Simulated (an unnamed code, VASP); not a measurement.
# YbSe: VASP beside the unnamed code

The input INCAR:

```
ALGO = Normal ; EDIFF = 1E-7
EDIFFG = -0.01 ; ENCUT = 600
GGA = PE ; IBRION = 2
ISIF = 3 ; ISMEAR = 0
LASPH = T ; LCHARG = F
LREAL = F ; LWAVE = F
NELM = 100 ; NSW = 100
PREC = Accurate ; SIGMA = 0.1
```

The input KPOINTS:

```
k-points
0
Gamma
  16 16 16
```

File POSCAR:

```
YbSe
1.0
    3.6187678301      0.0000000000      0.0000000000
    0.0000000000      3.6187678301      0.0000000000
    0.0000000000      0.0000000000      3.6200250782
Yb Se
1 1
Direct
    0.5000000000      0.5000000000      0.5000000000
    0.0000000000      0.0000000000      0.0000000000
```

Input for the unnamed code:

```yaml
crystal:
  lattice:
    - [3.6187678301, 0.0, 0.0]
    - [0.0, 3.6187678301, 0.0]
    - [0.0, 0.0, 3.6200250782]
  atoms:
    - { symbol: Yb, position: [0.5, 0.5, 0.5] }
    - { symbol: Se, position: [0.0, 0.0, 0.0] }
basis:
  ecutwfc: 420
kpoints:
  mp_grid: { grid: [16, 16, 16] }
hamiltonian:
  xc: pbe
scf:
  occupations: { method: gaussian, width: 0.1 }
output:
  forces: true
  stress: true
  eigenvalues: true
  write_density: true
  write_potential: true
  elf: true
  volumetric_format: npy
relax:
  adjacent_minimum: "off"
  f_tol: 0.01
  max_steps: 80
  cell: { stress_tol: 0.05 }
```

Change from the starting cell: species swapped into the FePt type (P4/mmm, No. 123).

Alike in both runs: task relaxation of cell and atoms; functional PBE; k mesh 16 × 16 × 16; occupations gaussian, width 0.1 eV; no spin polarisation.

```csv
,VASP,unnamed code
version,VASP 6.6.1,unnamed code
potentials or method,"VASP PAW PBE potentials, release 64 (Yb, Se), cutoff 600 eV","scalar-relativistic, plane waves, PAW"
valence electrons in the cell,30,40
```

```tsv
	VASP	unnamed code	unnamed code less VASP
gap on the k mesh at the Fermi level, each at its own relaxed structure (eV)	none	none	-
relaxed volume (Å³/atom)	23.65	23.70	+0.052
relaxed cell length with the largest relative difference (Å)	3.617	3.620	+0.0029
```

A gap of «none» marks a metal or a gap that the smearing closes. VASP's potentials hold 30 valence electrons a cell and the unnamed code's 40, so a difference there can come from the potentials and not from the codes.

Spin-orbit coupling is off throughout.

Run times:

|  | VASP | unnamed code |
| --- | --- | --- |
| wall time | not given | 48 s |
| run on | 1 core | 1 thread |
| processor | Intel Xeon Platinum 8259CL (Skylake/Cascade Lake) | Intel Xeon 6975P-C (Granite Rapids) |
| launch command | `mpirun -np 1 vasp_std > vasp.out` | `dft run input.yaml --threads 1 --pin off --max-ram 2048MiB --backend cpu --events-out ev --progress --plain --runs-dir out` |

Each run was timed once on a host shared with other jobs, which can slow it. The unnamed code's time covers its whole relaxation, of 2 steps. The unnamed code was a development build. These times show the scale of the cost.
